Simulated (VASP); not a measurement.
# PtF2 (P-3m1): band edges, masses and strain, part 3 of 3

Wanted: where the band edges of PtF2 lie, how heavy the carriers are and how strain moves the gap. The cell is generated by rule, not measured, and may not be a known phase.

VASP 6.6.1, plane waves and PAW; the level of theory is named at each step.

So far. Step 3 (Bands on a dense mesh): At 3.8 GPa the cell is away from the equilibrium volume of this level: left free, it would expand.

The structure was built from a prototype and need not be the compound's stable phase.

**5. Orbitals for bands with HSE06**

This step: PBE; plane waves and PAW (Pt, F); invented cell (VASP 6.6.1).

The hybrid starts from PBE orbitals, which saves many expensive cycles.

INCAR

```
SYSTEM = PtF2
PREC = Accurate
ENCUT = 520
EDIFF = 1E-05
NELM = 100
ISMEAR = 0
SIGMA = 0.02
LREAL = .FALSE.
ALGO = Normal
GGA = PE
NBANDS = 18
LASPH = .TRUE.
LORBIT = 11
LWAVE = .TRUE.
LCHARG = .FALSE.
KPAR = 4
```

POSCAR

```
PtF2
1.0
    2.9415618190      0.0000000000      0.0000000000
   -1.4707809090      2.5474672620      0.0000000000
    0.0000000000      0.0000000000      5.3017800000
Pt F
1 2
Direct
    0.0000000000      0.0000000000      0.0000000000
    0.3333333330      0.6666666670      0.2753036815
    0.6666666670      0.3333333330      0.7246963185
```

KPOINTS

```
Automatic mesh
0
Gamma
6 6 4
0 0 0
```

Potentials, in the order of the species: Pt and F (PBE family, release 64).

Started as:

```
$ mpirun -np 4 vasp_std
```

The program printed:

```text
[banner, memory and clock lines left out]
running    4 mpi-ranks, on    1 nodes
 distrk:  each k-point on    1 cores,    4 groups
 distr:  one band on    1 cores,    1 groups

 POSCAR found type information on POSCAR PtF
 POSCAR found :  2 types and       3 ions
 LDA part: xc-table for (Slater+PW92), standard interpolation
 POSCAR, INCAR and KPOINTS ok, starting setup
 FFT: planning ... GRIDC
 FFT: planning ... GRID_SOFT
 FFT: planning ... GRID
 WAVECAR not read
 entering main loop
       N       E                     dE             d eps       ncg     rms          rms(c)
DAV:   1     0.146256634639E+03    0.14626E+03   -0.13893E+04   896   0.128E+03
DAV:   2    -0.642712977623E+01   -0.15268E+03   -0.14899E+03  1002   0.299E+02
DAV:   3    -0.122059933026E+02   -0.57789E+01   -0.57058E+01   980   0.580E+01
DAV:   4    -0.122449197388E+02   -0.38926E-01   -0.38886E-01   988   0.512E+00
DAV:   5    -0.122452212795E+02   -0.30154E-03   -0.30153E-03   958   0.460E-01    0.168E+01
DAV:   6    -0.107843207522E+02    0.14609E+01   -0.11810E+01   948   0.335E+01    0.157E+01
DAV:   7    -0.102383552117E+02    0.54597E+00   -0.21483E+00   944   0.174E+01    0.920E+00
DAV:   8    -0.102372215633E+02    0.11336E-02   -0.40348E-01   954   0.603E+00    0.997E-01
DAV:   9    -0.102266891771E+02    0.10532E-01   -0.21971E-02   914   0.148E+00    0.447E-01
DAV:  10    -0.102234141475E+02    0.32750E-02   -0.97871E-03   952   0.922E-01    0.774E-02
DAV:  11    -0.102234015727E+02    0.12575E-04   -0.21527E-04   954   0.149E-01    0.311E-02
DAV:  12    -0.102234018205E+02   -0.24775E-06   -0.45691E-05   984   0.615E-02
   1 F= -.10223402E+02 E0= -.10222650E+02  d E =-.150319E-02
 writing wavefunctions
```

Wall time 9 s (4 MPI ranks of Intel Xeon Platinum 8259CL at 2.50GHz (Skylake/Cascade Lake), shared host); peak memory 0.62 GiB; 30 s of CPU time.

Parts of OUTCAR (step 5):

```text
   k-points           NKPTS =     24   k-points in BZ     NKDIM =     24   number of bands    NBANDS=     18

   NELECT =      24.0000    total number of electrons

 E-fermi :   3.5404

 k-point     1 :       0.0000    0.0000    0.0000
  band No.  band energies     occupation
    ...
      9       0.6929      2.00000
     10       1.2899      2.00000
     11       1.2899      2.00000
     12       3.2207      2.00000
     13       3.2207      2.00000
     14       3.8307      0.00000
     15      11.0531      0.00000
     16      14.2703      0.00000
     17      21.2868      0.00000
     18      22.6576      0.00000

  Total        3.0877396      3.0877396      1.3905386      0.0000000      0.0000000      0.0000000
  in kB      124.5211018    124.5211018     56.0770742      0.0000000      0.0000000      0.0000000
  external PRESSURE =     101.7064260 kB  Pullay stress =       0.0000000 kB

 POSITION                                       TOTAL-FORCE (eV/Angst)
 -----------------------------------------------------------------------------------
      0.00000      0.00000      0.00000         0.000000      0.000000      0.000000
     -0.00000      1.69831      1.45960        -0.000000      0.000000      0.347165
      1.47078      0.84916      3.84218         0.000000     -0.000000     -0.347165
 -----------------------------------------------------------------------------------
    total drift:                                0.000000     -0.000000     -0.000000

  FREE ENERGIE OF THE ION-ELECTRON SYSTEM (eV)
  ---------------------------------------------------
  free  energy   TOTEN  =       -10.2234018205 eV

  energy  without entropy=      -10.2218986287  energy(sigma->0) =      -10.22265022

[... 6 parts as in an earlier step ...]

[... 10 further parts left out ...]
```

The k-mesh is coarse for a metal.

This step gave:

```
SCF cycles              : 12
bands                   : 18
irreducible k-points    : 24
free energy (TOTEN)     : -10.22 eV
energy at zero smearing : -10.22 eV
Fermi energy            : 3.540 eV
pressure                : 10.17 GPa
```

Force by atom:

| atom | x (eV/Å) | y (eV/Å) | z (eV/Å) | size |
| --- | --- | --- | --- | --- |
| Pt1 | 0.000 | 0.000 | 0.000 | 0.000 |
| F2 | 0.000 | 0.000 | 0.347 | 0.347 |
| F3 | 0.000 | 0.000 | -0.347 | 0.347 |

The run ends at a pressure of 10.17 GPa, with forces up to 0.35 eV/Å.

**6. Bands with HSE06**

This step: HSE06; plane waves and PAW (Pt, F); invented cell (VASP 6.6.1).

A quarter of screened exact exchange corrects much of the semilocal gap error; its cost forces a coarser mesh.

INCAR

```
SYSTEM = PtF2
PREC = Accurate
ENCUT = 520
EDIFF = 1E-06
NELM = 100
ISMEAR = 0
SIGMA = 0.02
LREAL = .FALSE.
ALGO = Normal
LHFCALC = .TRUE.
AEXX = 0.25
GGA = PE
HFSCREEN = 0.2
LASPH = .TRUE.
NBANDS = 18
PRECFOCK = Fast
LORBIT = 11
LWAVE = .FALSE.
LCHARG = .FALSE.
KPAR = 4
ISIF = 2
```

POSCAR is that of step 5.

KPOINTS is that of step 5.

KPOINTS_OPT

```
Line mode
8
Line-mode
Reciprocal
  0.00000000   0.00000000   0.00000000 GAMMA
  0.50000000   0.00000000   0.00000000 M

  0.50000000   0.00000000   0.00000000 M
  0.33333333   0.33333333   0.00000000 K

  0.33333333   0.33333333   0.00000000 K
  0.00000000   0.00000000   0.00000000 GAMMA

  0.00000000   0.00000000   0.00000000 GAMMA
  0.00000000   0.00000000   0.50000000 A

  0.00000000   0.00000000   0.50000000 A
  0.50000000   0.00000000   0.50000000 L

  0.50000000   0.00000000   0.50000000 L
  0.33333333   0.33333333   0.50000000 H

  0.33333333   0.33333333   0.50000000 H
  0.00000000   0.00000000   0.50000000 A

  0.50000000   0.00000000   0.50000000 L
  0.50000000   0.00000000   0.00000000 M

  0.33333333   0.33333333   0.00000000 K
  0.33333333   0.33333333   0.50000000 H
```

The run starts from files that an earlier step left in the folder.

Started as:

```
$ mpirun -np 4 vasp_std
```

The program printed:

```text
[banner, memory and clock lines left out]
running    4 mpi-ranks, on    1 nodes
 distrk:  each k-point on    1 cores,    4 groups
 distr:  one band on    1 cores,    1 groups

 POSCAR found type information on POSCAR PtF
 POSCAR found :  2 types and       3 ions
 LDA part: xc-table for (Slater+PW92), standard interpolation
 found WAVECAR, reading the header
 POSCAR, INCAR and KPOINTS ok, starting setup
 FFT: planning ... GRIDC
 FFT: planning ... GRID_SOFT
 FFT: planning ... GRID
 reading WAVECAR
 the WAVECAR file was read successfully
 initial charge from wavefunction
 entering main loop
       N       E                     dE             d eps       ncg     rms          rms(c)
DAV:   1    -0.134581189095E+02   -0.13458E+02   -0.55468E-01   882   0.704E+00    0.106E+00
DAV:   2    -0.134581127698E+02    0.61398E-05   -0.86040E-02   916   0.312E+00    0.101E+00
DAV:   3    -0.134648097149E+02   -0.66969E-02   -0.13023E-02   952   0.936E-01    0.681E-01
DAV:   4    -0.134640537042E+02    0.75601E-03   -0.34067E-03   922   0.698E-01    0.302E-01
DAV:   5    -0.134637779219E+02    0.27578E-03   -0.55793E-04   924   0.219E-01    0.165E-01
DAV:   6    -0.134636469920E+02    0.13093E-03   -0.12275E-04   970   0.143E-01    0.101E-01
DAV:   7    -0.134636229287E+02    0.24063E-04   -0.42836E-05   952   0.628E-02    0.582E-02
DAV:   8    -0.134636139509E+02    0.89777E-05   -0.89787E-06   938   0.336E-02    0.317E-02
DAV:   9    -0.134636116775E+02    0.22734E-05   -0.15266E-06   530   0.150E-02    0.186E-02
DAV:  10    -0.134636111362E+02    0.54129E-06   -0.73668E-07   478   0.101E-02
   1 F= -.13463611E+02 E0= -.13463186E+02  d E =-.851112E-03
 Start KPOINTS_OPT (optional k-point list driver)
k-point batch [1-24\72]
       N       E                     dE             ncg
DAV:   1     0.136057271008E+04   -0.15934E+05      872
DAV:   2    -0.291802826207E+04   -0.42786E+04      948
DAV:   3    -0.313910575145E+04   -0.22108E+03      952
DAV:   4    -0.314237824444E+04   -0.32725E+01     1036
DAV:   5    -0.314240130803E+04   -0.23064E-01     1034
DAV:   6    -0.314240150984E+04   -0.20181E-03     1038
DAV:   7    -0.314240151275E+04   -0.29055E-05      838
DAV:   8    -0.314240151292E+04   -0.17614E-06      708
[...]
k-point batch [49-72\72]
       N       E                     dE             ncg
DAV:   1     0.128079697839E+04   -0.21348E+05      880
DAV:   2    -0.291415225985E+04   -0.41949E+04      950
DAV:   3    -0.312910581333E+04   -0.21495E+03     1002
DAV:   4    -0.313214891440E+04   -0.30431E+01     1018
DAV:   5    -0.313216852883E+04   -0.19614E-01     1072
DAV:   6    -0.313216870713E+04   -0.17829E-03     1072
DAV:   7    -0.313216870953E+04   -0.23997E-05      858
DAV:   8    -0.313216870970E+04   -0.17429E-06      686
```

Wall time 42 min (4 MPI ranks); peak memory 1.2 GiB; 2.5 h of CPU time.

From OUTCAR (step 6):

```text
   k-points           NKPTS =     24   k-points in BZ     NKDIM =    144   number of bands    NBANDS=     18

   NELECT =      24.0000    total number of electrons

  exchange ACFDT corr.  =         0.00000000  see jH, gK, PRB 81, 115126

 E-fermi :   3.1386

 k-point     1 :       0.0000    0.0000    0.0000
  band No.  band energies     occupation
    ...
      9      -0.8685      2.00000
     10      -0.3457      2.00000
     11      -0.3457      2.00000
     12       2.3248      2.00000
     13       2.3248      2.00000
     14       4.1888      0.00000
     15      11.6350      0.00000
     16      15.0205      0.00000
     17      22.0184      0.00000
     18      23.5506      0.00000

  Total        2.1747077      2.1747077     -0.6376206      0.0000000      0.0000000      0.0000000
  in kB       87.7007255     87.7007255    -25.7137034      0.0000000      0.0000000      0.0000000
  external PRESSURE =      49.8959159 kB  Pullay stress =       0.0000000 kB

 POSITION                                       TOTAL-FORCE (eV/Angst)
 -----------------------------------------------------------------------------------
      0.00000      0.00000      0.00000         0.000000      0.000000      0.000000
     -0.00000      1.69831      1.45960        -0.000000     -0.000000     -0.391972
      1.47078      0.84916      3.84218         0.000000      0.000000      0.391972
 -----------------------------------------------------------------------------------
    total drift:                                0.000000     -0.000000     -0.000004

  FREE ENERGIE OF THE ION-ELECTRON SYSTEM (eV)
  ---------------------------------------------------
  free  energy   TOTEN  =       -13.4636111362 eV

  energy  without entropy=      -13.4627600243  energy(sigma->0) =      -13.46318558

[... 7 parts as in an earlier step ...]

[... 9 further parts left out ...]
```

This step gave:

```yaml
scf_cycles: 10
free_energy_toten: -13.46 eV
energy_at_zero_smearing: -13.46 eV
fermi_energy: 3.139 eV
pressure: 4.990 GPa
```

Electronic bands along the path, in eV, zero at the Fermi level; # counts the bands kept:

| point | #6 | #7 | #8 | #9 | #10 | #11 | #12 | #13 |
| --- | --- | --- | --- | --- | --- | --- | --- | --- |
| Γ | -5.21 | -4.01 | -3.48 | -3.48 | -0.81 | -0.81 | 1.05 | 8.50 |
| 0.43 of the way | -5.63 | -4.13 | -3.10 | -2.83 | -0.52 | -0.42 | 2.52 | 10.60 |
| M | -5.75 | -4.73 | -1.61 | -1.47 | 0.22 | 0.35 | 6.24 | 7.58 |
| 0.43 of the way | -6.22 | -4.09 | -1.95 | -1.64 | 0.26 | 0.27 | 7.23 | 7.64 |
| K | -6.24 | -2.78 | -2.78 | -2.16 | 0.28 | 0.28 | 7.87 | 10.38 |
| 0.43 of the way | -5.88 | -3.55 | -3.49 | -1.77 | -0.22 | 0.01 | 4.02 | 12.51 |
| Γ | -5.21 | -4.01 | -3.48 | -3.48 | -0.81 | -0.81 | 1.05 | 8.50 |
| 0.43 of the way | -5.25 | -3.88 | -3.48 | -3.48 | -0.79 | -0.79 | 1.37 | 7.86 |
| A | -5.30 | -3.76 | -3.48 | -3.48 | -0.76 | -0.76 | 1.94 | 6.99 |
| 0.57 of the way | -5.65 | -4.34 | -2.55 | -2.42 | -0.52 | -0.21 | 3.53 | 10.07 |
| L | -5.58 | -4.83 | -1.62 | -1.47 | 0.18 | 0.27 | 6.26 | 7.44 |
| 0.43 of the way | -6.06 | -4.22 | -1.99 | -1.64 | 0.32 | 0.32 | 7.23 | 7.56 |
| H | -6.55 | -2.90 | -2.90 | -2.15 | 0.49 | 0.49 | 7.91 | 10.38 |
| 0.43 of the way | -6.02 | -3.61 | -3.48 | -1.73 | -0.24 | -0.08 | 4.12 | 10.78 |
| A | -5.30 | -3.76 | -3.48 | -3.48 | -0.76 | -0.76 | 1.94 | 6.99 |
| jump to L | -5.58 | -4.83 | -1.62 | -1.47 | 0.18 | 0.27 | 6.26 | 7.44 |
| 0.43 of the way | -5.64 | -4.78 | -1.62 | -1.46 | 0.20 | 0.30 | 6.25 | 7.50 |
| M | -5.75 | -4.73 | -1.61 | -1.47 | 0.22 | 0.35 | 6.24 | 7.58 |
| jump to K | -6.24 | -2.78 | -2.78 | -2.16 | 0.28 | 0.28 | 7.87 | 10.38 |
| 0.43 of the way | -6.34 | -2.83 | -2.83 | -2.15 | 0.36 | 0.36 | 7.88 | 10.38 |
| H | -6.55 | -2.90 | -2.90 | -2.15 | 0.49 | 0.49 | 7.91 | 10.38 |

Of the projections kept (Pt, F), the largest for each band there; the rest of the weight can lie on other orbitals:

| point | #6 | #7 | #8 | #9 | #10 | #11 | #12 | #13 |
| --- | --- | --- | --- | --- | --- | --- | --- | --- |
| Γ | F 0.99 | Pt 0.74 | Pt 0.91 | Pt 0.91 | Pt 0.76 | Pt 0.76 | Pt 0.71 | Pt 0.80 |
| M | F 0.96 | Pt 0.80 | Pt 0.96 | Pt 0.87 | Pt 0.68 | Pt 0.78 | Pt 0.75 | Pt 0.83 |
| K | F 0.92 | Pt 0.76 | Pt 0.76 | Pt 0.92 | Pt 0.75 | Pt 0.75 | Pt 0.81 | Pt 0.85 |
| Γ | F 0.99 | Pt 0.74 | Pt 0.91 | Pt 0.91 | Pt 0.76 | Pt 0.76 | Pt 0.71 | Pt 0.80 |
| A | F 0.99 | Pt 0.71 | Pt 0.91 | Pt 0.91 | Pt 0.75 | Pt 0.75 | Pt 0.61 | Pt 0.68 |
| L | F 0.96 | Pt 0.83 | Pt 0.96 | Pt 0.87 | Pt 0.68 | Pt 0.80 | Pt 0.78 | Pt 0.85 |

Force by atom:

| atom | x (eV/Å) | y (eV/Å) | z (eV/Å) | size |
| --- | --- | --- | --- | --- |
| Pt1 | 0.000 | 0.000 | 0.000 | 0.000 |
| F2 | 0.000 | 0.000 | -0.392 | 0.392 |
| F3 | 0.000 | 0.000 | 0.392 | 0.392 |

Of the bands kept, 2 cross the Fermi level on this path.

**7. Summary of results**

| Quantity | Value |
| --- | --- |
| gap, PBEsol | none |
| gap with spin-orbit coupling | none |
| gap, HSE06 without spin-orbit coupling | none |

In words: At this level the bands overlap or touch. Masses were not obtained, since there is no gap at this level. The strain response was not obtained, since there is no gap at this level.

[Lines on the potential files, build, host, timing and source positions are cut from VASP's logs without a mark.]

[Logs are printed without paths, hosts, clocks, repeated set-up lines and the standing remarks that a program may print on its own settings, such as how far it seeks lower states.]

[Hosts, paths, dates, database ids (printed as entryN), source tags and the programs' standing remarks are cut or masked in the printed files.]

[In band tables of VASP the shares of atoms and orbitals are scaled to a sum of 1 inside the atoms' spheres.]
